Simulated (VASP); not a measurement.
Elastic constants (GPa) of a crystal from LDA (Ceperley-Alder, Perdew-Zunger), VASP's LDA PAW potentials (set 64) (VASP):

```
       xx     yy    zz     yz    xz    xy
--  -----  -----  ----  -----  ----  ----
xx  209.3   69.7  47.2   26.4   0.0   0.0
yy   69.7  209.3  47.2  -26.4   0.0   0.0
zz   47.2   47.2  69.7    0.0   0.0   0.0
yz   26.4  -26.4   0.0   48.7   0.0   0.0
xz    0.0    0.0   0.0    0.0  48.7  26.4
xy    0.0    0.0   0.0    0.0  26.4  69.8
```

Tensors are in the Cartesian frame of the cell as typed. Finite-difference elastic constants of metals are sensitive to mesh and smearing; shear constants can be off by tens of GPa.

Q: Work out the Voigt, Reuss and Hill moduli, Young's modulus and Poisson's ratio.

A: All eigenvalues are positive (smallest 30.8 GPa), so the crystal is stable. K_V = (C11+C22+C33+2(C12+C13+C23))/9 = (488.3 + 2×164.1)/9 = 90.7 GPa; G_V = (488.3 − 164.1 + 3×167.2)/15 = 55.1 GPa. From the compliances, K_R = 65.3 GPa and G_R = 40.3 GPa. Hill: K = 78.0 GPa, G = 47.7 GPa, E = 9KG/(3K+G) = 118.8 GPa, ν = (3K−2G)/(2(3K+G)) = 0.246. K/G = 1.64, below Pugh's 1.75; universal anisotropy A^U = 2.22.

Q: With a density of 10.15 g/cm³, what are the mean sound speeds?

A: v_l = √((K+4G/3)/ρ) = 3.74 km/s and v_t = √(G/ρ) = 2.17 km/s. The crystal is PtSe$_{2}$ (1T layered), trigonal.

The compound is PtSe2 in the 1T layered structure. It was relaxed first, which changed the volume by -6 %.
